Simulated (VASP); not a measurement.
# ZnSnN2 (P1) in VASP: single point with PBE

Aim: the single point of ZnSnN2 with PBE.

All numbers are computed with VASP 6.6.1; they aren't measurements. Logs are shortened: lines on timing, memory, paths and dates and some standing lists are left out, and cuts for length are marked.

### 1 The cell of the first run

The typed cell holds 4 atoms: a = 5.465 Å, b = 5.465 Å, c = 5.465 Å, α = 33.69°, β = 33.69°, γ = 33.69°.

### 2 Single point, PBE

INCAR

```
SYSTEM = ZnSnN2
  PREC = Accurate
  ENCUT = 520
  EDIFF = 1E-7
  ISMEAR = -1
  SIGMA = 0.146
  LREAL = .FALSE.
  LASPH = .TRUE.
  NELM = 60
  ALGO = Normal
  ISIF = 2
  LWAVE = .FALSE.
  LCHARG = .FALSE.
  GGA = PE
  NBANDS = 26
```

KPOINTS

```
regular mesh
0
G
  6 6 6
  0 0 0
```

POSCAR

```
ZnSnN2
1.0
    1.5836871722      0.9143422152      5.1498174729
   -1.5836871722      0.9143422152      5.1498174729
    0.0000000000     -1.8286844304      5.1498174729
Zn Sn N
1 1 2
Direct
    1.0236256330     -0.0138633540     -0.0148608040
    0.4855435547      0.4889381645      0.5233657366
    0.2138211640      0.2502222924      0.2993870964
    0.8131424782      0.8028456214      0.6354027625
```

Potentials or basis: VASP PAW PBE potentials, release 64 (Zn, Sn_d, N).

The run is started by

```
cat potpaw_PBE.64/Zn/POTCAR potpaw_PBE.64/Sn_d/POTCAR potpaw_PBE.64/N/POTCAR > POTCAR
mpirun -np 1 vasp_std > vasp.out
```

OUTCAR:

```text
SYSTEM = ZnSnN2
   PREC = Accurate
   ENCUT = 520
   EDIFF = 1E-7
   ISMEAR = -1
   LREAL = .FALSE.
   LASPH = .TRUE.
   NELM = 60
   ISIF = 2
   GGA = PE

 ion  position               nearest neighbor table
   1  0.024  0.986  0.985-   4 2.04   3 2.05   3 2.17   3 2.34   4 2.35   4 2.41   2 3.09   2 3.11
                             2 3.15   2 3.17   2 3.21   2 3.23
   2  0.486  0.489  0.523-   4 2.08   4 2.11   3 2.23   3 2.30   3 2.33   4 2.55   1 3.09   1 3.11
                             1 3.15   1 3.17   1 3.21   1 3.23
   3  0.214  0.250  0.299-   1 2.05   1 2.17   2 2.23   2 2.30   2 2.33   1 2.34
   4  0.813  0.803  0.635-   1 2.04   2 2.08   2 2.11   1 2.35   1 2.41   2 2.55

  LATTYP: Found a trigonal (rhomboedric) cell.
 ALAT       =     5.4648610916
 COS(alpha) =     0.8320381927

  Lattice vectors:

 A1 = (   1.5836871722,   0.9143422152,   5.1498174729)
 A2 = (  -1.5836871722,   0.9143422152,   5.1498174729)
 A3 = (   0.0000000000,  -1.8286844304,   5.1498174729)

Analysis of symmetry for initial positions (statically):
=====================================================================
 Subroutine PRICEL returns:
 Original cell was already a primitive cell.

 Routine SETGRP: Setting up the symmetry group for a
 trigonal (rhombohedral) supercell.

 Subroutine GETGRP returns: Found  1 space group operations
 (whereof  1 operations were pure point group operations)
 out of a pool of 12 trial point group operations.

The static configuration has the point symmetry C_1 .

Analysis of symmetry for dynamics (positions and initial velocities):
=====================================================================
 Subroutine PRICEL returns:
 Original cell was already a primitive cell.

 Routine SETGRP: Setting up the symmetry group for a
 trigonal (rhombohedral) supercell.

 Subroutine GETGRP returns: Found  1 space group operations
 (whereof  1 operations were pure point group operations)
 out of a pool of 12 trial point group operations.

The dynamic configuration has the point symmetry C_1 .

 Subroutine INISYM returns: Found  1 space group operations
 (whereof  1 operations are pure point group operations),
 and found     1 'primitive' translations

----------------------------------------------------------------------------------------

                                     Primitive cell

  volume of cell :      44.7426

  direct lattice vectors                    reciprocal lattice vectors
     1.583687172  0.914342215  5.149817473     0.315718918  0.182280402  0.064727213
    -1.583687172  0.914342215  5.149817473    -0.315718918  0.182280402  0.064727213
     0.000000000 -1.828684430  5.149817473     0.000000000 -0.364560804  0.064727213

  length of vectors
     5.464861092  5.464861092  5.464861092     0.370262329  0.370262329  0.370262329

  position of ions in fractional coordinates (direct lattice)
     0.023625633  0.986136646  0.985139196
     0.485543555  0.488938164  0.523365737
     0.213821164  0.250222292  0.299387096
     0.813142478  0.802845621  0.635402763

  ion indices of the primitive-cell ions
   primitive index   ion index
                 1           1
                 2           2
                 3           3
                 4           4

----------------------------------------------------------------------------------------

 KPOINTS: regular mesh

Automatic generation of k-mesh.
 Grid dimensions read from file:
 generate k-points for:    6    6    6

 Generating k-lattice:

  Cartesian coordinates                     Fractional coordinates (reciprocal lattice)
     0.052619820  0.030380067  0.010787869     0.166666667  0.000000000  0.000000000
    -0.052619820  0.030380067  0.010787869     0.000000000  0.166666667  0.000000000
     0.000000000 -0.060760134  0.010787869     0.000000000  0.000000000  0.166666667

  Length of vectors
     0.061710388  0.061710388  0.061710388

  Shift w.r.t. Gamma in fractional coordinates (k-lattice)
     0.000000000  0.000000000  0.000000000

 Subroutine IBZKPT returns following result:
 ===========================================

 Found    112 irreducible k-points:

 Following reciprocal coordinates:
            Coordinates               Weight
  0.000000  0.000000  0.000000      1.000000
  0.166667  0.000000  0.000000      2.000000
  0.000000  0.166667  0.000000      2.000000
  0.000000  0.000000  0.166667      2.000000
  0.333333  0.000000  0.000000      2.000000
  0.000000  0.333333  0.000000      2.000000
[... 16 lines left out ...]
 -0.166667  0.500000 -0.000000      2.000000
  0.166667  0.000000  0.500000      2.000000
 [... further k-points ...]
   k-points           NKPTS =    112   k-points in BZ     NKDIM =    112   number of bands    NBANDS=     26
   number of dos      NEDOS =    301   number of ions     NIONS =      4
   total plane-waves  NPLWV =  74088
   dimension x,y,z NGX =    42 NGY =   42 NGZ =   42
   dimension x,y,z NGXF=    84 NGYF=   84 NGZF=   84
   ions per type =               1   1   2
   NGX,Y,Z   is equivalent  to a cutoff of  12.78, 12.78, 12.78 a.u.
   NGXF,Y,Z  is equivalent  to a cutoff of  25.55, 25.55, 25.55 a.u.
 SYSTEM =  ZnSnN2
   PREC   = accura    normal or accurate (medium, high low for compatibility)
   ISTART =      0    job   : 0-new  1-cont  2-samecut
   ICHARG =      2    charge: 1-file 2-atom 10-const
   ISPIN  =      1    spin polarized calculation?
   LNONCOLLINEAR =      F non collinear calculations
   LSORBIT =      F    spin-orbit coupling
   LASPH  =      T    aspherical Exc in radial PAW
   ENCUT  =  520.0 eV  38.22 Ry    6.18 a.u.  10.16 10.16 10.16*2*pi/ulx,y,z
   NELM   =     60;   NELMIN=  2; NELMDL= -5     # of ELM steps
   EDIFF  = 0.1E-06   stopping-criterion for ELM
   LREAL  =      F    real-space projection
   EDIFFG = 0.1E-05   stopping-criterion for IOM
   NSW    =      0    number of steps for IOM
   IBRION =     -1    ionic relax: 0-MD 1-quasi-New 2-CG
   NFREE  =      0    steps in history (QN), initial steepest desc. (CG)
   ISIF   =      2    stress and relaxation
   ISYM   =      2    0-nonsym 1-usesym 2-fastsym
   POTIM  = 0.5000    time-step for ionic-motion
   TEBEG  =    0.0;   TEEND  =   0.0 temperature during run
   PSTRESS=    0.0 pullay stress
   NELECT =      36.0000    total number of electrons
   NUPDOWN=      -1.0000    fix difference up-down
   EMIN   =  10.00;   EMAX   =-10.00  energy-range for DOS
   EFERMI =   0.00;   METHOD = LEGACY
   ISMEAR =    -1;   SIGMA  =   0.15  broadening in eV -4-tet -1-fermi 0-gaus
   EFERMI_NEDOS =   21; number of points for ismear=-14 and -15
   IALGO  =     38    algorithm
   IMIX   =      4    mixing-type and parameters
     AMIX     =   0.40;   BMIX     =  1.00
     AMIX_MAG =   1.60;   BMIX_MAG =  1.00
  volume/ion in A,a.u.               =      11.19        75.48
  Fermi-wavevector in a.u.,A,eV,Ry     =   1.522656  2.877403 31.544870  2.318483
  Thomas-Fermi vector in A             =   2.631206
   LORBIT       =      0    0 simple, 1 ext, 2 COOP (PROOUT), +10 PAW based schemes
   GGA     = PE    functional components
   LHFCALC =     F    Hartree Fock is set to
   AEXX    =    0.0000 exact exchange contribution
   IVDW    =     0    specifies the selected vdW correction
   LEPSILON=     F    determine dielectric tensor
   LRPA    =     F    only Hartree local field effects (RPA)
 non-spin polarized calculation
  energy-cutoff  :      520.00
  volume of cell :       44.74
 maximum number of plane-waves:      1226
 NGX is ok and might be reduce to    42
   NGX = 21   NGY = 21   NGZ = 21

 number of electron      36.0000000 magnetization

 Free energy of the ion-electron system (eV)
  ---------------------------------------------------
  ext. energy  EPLUGINS =         0.00000000
  ---------------------------------------------------
  free energy    TOTEN  =       -19.99100675 eV

  energy without entropy =      -19.98473199  energy(sigma->0) =      -19.98786937

 E-fermi :   8.2863     XC(G=0): -12.3418

 val. band max:        8.2370407172   @ k =   0.0000   0.0000   0.0000
 cond. band min:       8.9724096185   @ k =  -0.3333  -0.3333   0.1667
 fundamental gap:      0.7353689013
 Fermi energy:         8.2862834222

 k-point     1 :       0.0000    0.0000    0.0000
  band No.  band energies     occupation
      1     -13.6491      2.00000
      2     -13.5645      2.00000
      3     -13.5236      2.00000
      4     -13.3824      2.00000
      5     -13.3622      2.00000
      6      -8.9438      2.00000
[... 18 lines left out ...]
     25      20.9277      0.00000
     26      21.0107      0.00000

 k-point     2 :       0.1667    0.0000    0.0000
  band No.  band energies     occupation
      1     -13.6537      2.00000
      2     -13.5424      2.00000
      3     -13.4886      2.00000
      4     -13.4283      2.00000
      5     -13.3760      2.00000
      6      -8.5375      2.00000
[... 18 lines left out ...]
     25      19.1241      0.00000
     26      20.6655      0.00000

 k-point     3 :       0.0000    0.1667    0.0000
  band No.  band energies     occupation
      1     -13.6433      2.00000
      2     -13.5521      2.00000
      3     -13.4840      2.00000
      4     -13.4323      2.00000
      5     -13.3769      2.00000
      6      -8.5271      2.00000
[... 18 lines left out ...]
     25      19.2043      0.00000
     26      20.7241      0.00000

 k-point     4 :       0.0000    0.0000    0.1667
  band No.  band energies     occupation
      1     -13.6813      2.00000
      2     -13.5086      2.00000
      3     -13.4934      2.00000
      4     -13.4252      2.00000
      5     -13.3735      2.00000
      6      -8.5014      2.00000
[... 18 lines left out ...]
     25      19.7540      0.00000
     26      20.6190      0.00000

 k-point     5 :       0.3333    0.0000    0.0000
  band No.  band energies     occupation
      1     -13.7582      2.00000
      2     -13.5879      2.00000
      3     -13.4567      2.00000
      4     -13.4006      2.00000
      5     -13.2919      2.00000
      6      -7.4314      2.00000
[... 18 lines left out ...]
     25      18.5531      0.00000
     26      20.6376      0.00000

 k-point     6 :       0.0000    0.3333    0.0000
  band No.  band energies     occupation
      1     -13.7500      2.00000
      2     -13.5737      2.00000
      3     -13.4579      2.00000
      4     -13.4197      2.00000
      5     -13.2916      2.00000
      6      -7.3930      2.00000
[... 427 lines left out ...]
 k-point    21 :       0.5000    0.0000   -0.1667
  band No.  band energies     occupation
      1     -13.7635      2.00000
      2     -13.5833      2.00000
      3     -13.5007      2.00000
      4     -13.4215      2.00000
      5     -13.2339      2.00000
      6      -6.5498      2.00000
[... 18 lines left out ...]
     25      18.5402      0.00000
     26      19.6149      0.00000

 k-point    22 :       0.0000    0.5000    0.1667
  band No.  band energies     occupation
      1     -13.7573      2.00000
      2     -13.5742      2.00000
      3     -13.4980      2.00000
      4     -13.4385      2.00000
      5     -13.2335      2.00000
      6      -6.4938      2.00000
[... 18 lines left out ...]
     25      18.7361      0.00000
     26      19.5348      0.00000

 k-point    23 :      -0.1667    0.5000   -0.0000
  band No.  band energies     occupation
      1     -13.7391      2.00000
      2     -13.5625      2.00000
      3     -13.5111      2.00000
      4     -13.3792      2.00000
      5     -13.3061      2.00000
      6      -6.4437      2.00000
[... 18 lines left out ...]
     25      18.0253      0.00000
     26      20.2143      0.00000

 k-point    24 :       0.1667    0.0000    0.5000
  band No.  band energies     occupation
      1     -13.7642      2.00000
      2     -13.5229      2.00000
      3     -13.4721      2.00000
      4     -13.3792      2.00000
      5     -13.3499      2.00000
      6      -6.3393      2.00000
[... 18 lines left out ...]
     25      19.1483      0.00000
     26      19.3947      0.00000

 [... further k-points ...]
[... 5 lines left out ...]
  --------------------------------------------------------------------------------------
  -------------------------------------------------------------------------------------
  Total        3.4658431      3.0487404      2.6216268      0.0405359      1.5710541      0.0823474
  in kB      124.1075562    109.1716249     93.8772125      1.4515403     56.2575054      2.9487575
  external PRESSURE =     109.0521312 kB  Pullay stress =       0.0000000 kB

 VOLUME and BASIS-vectors are now :
 -----------------------------------------------------------------------------
  energy-cutoff  :      520.00
  volume of cell :       44.74
      direct lattice vectors                 reciprocal lattice vectors
     1.583687172  0.914342215  5.149817473     0.315718918  0.182280402  0.064727213
    -1.583687172  0.914342215  5.149817473    -0.315718918  0.182280402  0.064727213
     0.000000000 -1.828684430  5.149817473     0.000000000 -0.364560804  0.064727213

 POSITION                                       TOTAL-FORCE (eV/Angst)
 -----------------------------------------------------------------------------------
     -1.52432     -0.87824     10.27338        -0.022837     -0.062023      0.055225
     -0.00538     -0.06606      7.71364         0.168657      0.537004      1.113995
     -0.05765     -0.12319      3.93153         0.116561      0.520733     -1.364612
      0.01631      0.31561     11.59425        -0.262381     -0.995714      0.195391
 -----------------------------------------------------------------------------------
    total drift:                               -0.000051     -0.000066     -0.000381

  FREE ENERGIE OF THE ION-ELECTRON SYSTEM (eV)
  ---------------------------------------------------
  free  energy   TOTEN  =       -19.9910067452 eV

  energy  without entropy=      -19.9847319869  energy(sigma->0) =      -19.98786937
```

Run time: 3.4 min. Hardware: 1 thread of AMD EPYC 9R45 (Zen 5), shared host; peak memory 0.3 GiB.

What came out:

```yaml
Free_energy: -19.9910 eV
Pressure: 10.9 GPa
Largest_force: 1.465 eV/Å
Band_gap_on_the_k_mesh: 0.47 eV, indirect (least direct gap 0.54 eV)
```

Forces on the atoms (eV/Å):
```
Zn  -0.023 -0.062  0.055
Sn   0.169  0.537  1.114
N    0.117  0.521 -1.365
N   -0.262 -0.996  0.195
```

Caveat: spin-orbit coupling is left out, which moves the levels of the heavy elements; forces of over 1 eV/Å act on the atoms, so gaps and moduli don't describe the material at rest.
